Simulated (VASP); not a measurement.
Method: r2SCAN meta-GGA, VASP's PBE PAW potentials (set 64) (plane waves; VASP).

The input files of a VASP run:

File KPOINTS:
```
Automatic mesh
0
Gamma
19 19 19
0 0 0
```

INCAR:
```
! general
SYSTEM  = Ru
PREC    = Accurate
ENCUT   = 400
LREAL   = .False.   ! projection in real space or not
LASPH   = .True.

! electronic loop
EDIFF   = 1E-7   ! SCF stop (eV)
NELM    = 100   ! most electronic steps
ALGO    = Normal   ! blocked Davidson
LMAXMIX = 4
LMIXTAU = .True.

! smearing
ISMEAR  = -5   ! tetrahedra, Bloechl

! functional
METAGGA = R2SCAN

! ions
ISIF    = 2   ! forces and stress, cell fixed

! output
LWAVE   = .False.
LCHARG  = .False.
LORBIT  = 11   ! lm-projected
NEDOS   = 601
```

KPOINTS_OPT:
```
k-points along high-symmetry lines
10
Line-mode
Reciprocal
  0.000000   0.000000   0.000000 ! GAMMA
  0.500000  -0.500000   0.500000 ! H

  0.500000  -0.500000   0.500000 ! H
  0.000000   0.000000   0.500000 ! N

  0.000000   0.000000   0.500000 ! N
  0.000000   0.000000   0.000000 ! GAMMA

  0.000000   0.000000   0.000000 ! GAMMA
  0.250000   0.250000   0.250000 ! P

  0.250000   0.250000   0.250000 ! P
  0.500000  -0.500000   0.500000 ! H

  0.250000   0.250000   0.250000 ! P
  0.000000   0.000000   0.500000 ! N
```

**POSCAR**
```
Ru
1.0
 -1.5164931905   1.5164931905   1.5164931905
  1.5164931905  -1.5164931905   1.5164931905
  1.5164931905   1.5164931905  -1.5164931905
Ru
1
Cart
  0.0000000000   0.0000000000   0.0000000000
```

POTCAR, in this order: Ru_pv (PBE.64 set). Program: vasp_std.

The resulting files:

**OSZICAR**
```
       N       E                     dE             d eps       ncg     rms          rms(c)
DAV:   1     0.666849052026E+02    0.66685E+02   -0.77793E+03  4899   0.114E+03
DAV:   2    -0.288293180491E+02   -0.95514E+02   -0.92249E+02  5024   0.322E+02
DAV:   3    -0.299953448659E+02   -0.11660E+01   -0.11383E+01  5628   0.391E+01
DAV:   4    -0.299995830589E+02   -0.42382E-02   -0.42489E-02  5509   0.254E+00
DAV:   5    -0.299996059131E+02   -0.22854E-04   -0.22923E-04  5586   0.180E-01    0.157E+01
DAV:   6    -0.242546207992E+02    0.57450E+01   -0.69920E+00  5290   0.341E+01    0.158E+00
DAV:   7    -0.247563528581E+02   -0.50173E+00   -0.58494E-01  4966   0.858E+00    0.252E+00
DAV:   8    -0.247659317825E+02   -0.95789E-02   -0.79542E-02  5224   0.362E+00    0.547E-01
DAV:   9    -0.247742762145E+02   -0.83444E-02   -0.28517E-02  5209   0.201E+00    0.381E-01
DAV:  10    -0.247744031535E+02   -0.12694E-03   -0.24807E-03  5266   0.599E-01    0.277E-01
DAV:  11    -0.247745299123E+02   -0.12676E-03   -0.31959E-03  5290   0.681E-01    0.691E-02
DAV:  12    -0.247744733093E+02    0.56603E-04   -0.11873E-04  5236   0.159E-01    0.464E-02
DAV:  13    -0.247745907152E+02   -0.11741E-03   -0.72146E-05  5263   0.100E-01    0.105E-02
DAV:  14    -0.247746150628E+02   -0.24348E-04   -0.64175E-06  5191   0.247E-02    0.186E-03
DAV:  15    -0.247746147260E+02    0.33673E-06   -0.14273E-07  4180   0.483E-03    0.675E-04
DAV:  16    -0.247746148088E+02   -0.82816E-07   -0.34975E-08  2771   0.208E-03
   1 F= -.24774615E+02 E0= -.24774615E+02  d E =0.000000E+00
       N       E                     dE             ncg
```

OUTCAR:
```
------------------------ aborting loop because EDIFF is reached ----------------------------------------
  FORCE on cell =-STRESS in cart. coord.  units (eV):
  Direction    XX          YY          ZZ          XY          YZ          ZX
  --------------------------------------------------------------------------------------
  Total        0.0066692      0.0066692      0.0066692      0.0000000      0.0000000      0.0000000
  in kB        0.7659503      0.7659503      0.7659503      0.0000000      0.0000000      0.0000000
  external PRESSURE =       0.7659503 kB  Pullay stress =       0.0000000 kB
  volume of cell :       13.95
      direct lattice vectors                 reciprocal lattice vectors
    -1.516493191  1.516493191  1.516493191     0.000000000  0.329708042  0.329708042
     1.516493191 -1.516493191  1.516493191     0.329708042  0.000000000  0.329708042
     1.516493191  1.516493191 -1.516493191     0.329708042  0.329708042  0.000000000
 POSITION                                       TOTAL-FORCE (eV/Angst)
 -----------------------------------------------------------------------------------
      0.00000      0.00000      0.00000        -0.000000      0.000000     -0.000000
 -----------------------------------------------------------------------------------
    total drift:                                0.000000     -0.000000     -0.000000
  FREE ENERGIE OF THE ION-ELECTRON SYSTEM (eV)
  ---------------------------------------------------
  free  energy   TOTEN  =       -24.7746148088 eV

  energy  without entropy=      -24.7746148088  energy(sigma->0) =      -24.77461481

 total charge

# of ion       s       p       d       tot
------------------------------------------
    1        0.391   6.289   5.946  12.627
```
(Selected blocks of OUTCAR.)

OUTCAR:
```
 val. band max:       12.5017880009   @ k =  -0.3684  -0.4737   0.2105

 cond. band min:      12.3792542289   @ k =  -0.3158   0.3158   0.2632


 Fermi energy:        12.4140054231

 k-point     1 :       0.0000    0.0000    0.0000
  band No.  band energies     occupation
      1     -31.5250      2.00000
      2     -31.5250      2.00000
      3     -31.5249      2.00000
      4       4.0487      2.00000
      5       9.4430      2.00000
      6       9.4430      2.00000
      7       9.4430      2.00000
      8      12.3421      2.00000
      9      12.3421      2.01672
     10      20.8572      0.00000
     11      30.3741      0.00000

 k-point     2 :       0.0526    0.0000    0.0000
  band No.  band energies     occupation
      1     -31.5550      2.00000
      2     -31.5345      2.00000
      3     -31.5250      2.00000
      4       4.1773      2.00000
      5       9.3838      2.00000
      6       9.4396      2.00000
      7       9.5524      2.00000
      8      12.2626      2.00000
      9      12.3456      2.00190
     10      20.8574      0.00000
     11      30.4438      0.00000

 k-point     3 :       0.1053    0.0000    0.0000
  band No.  band energies     occupation
      1     -31.6422      2.00000
      2     -31.5622      2.00000
      3     -31.5253      2.00000
      4       4.5475      2.00000
      5       9.2166      2.00000
      6       9.4214      2.00000
      7       9.8757      2.00000
      8      12.0728      2.00000
      9      12.3585      1.83501
     10      20.8574      0.00000
     11      30.5888      0.00000

 k-point     4 :       0.1579    0.0000    0.0000
  band No.  band energies     occupation
      1     -31.7764      2.00000
      2     -31.6050      2.00000
      3     -31.5256      2.00000
      4       5.1035      2.00000
      5       8.9684      2.00000
      6       9.3848      2.00000
      7      10.3982      2.00000
      8      11.8882      2.00000
      9      12.3864      1.05804
...
```

For a metal the tetrahedron method with Blöchl corrections gives inexact stress and forces.

The structure was generated: Ru was put into the bcc type (Im-3m), which need not be its known phase. It was relaxed first.
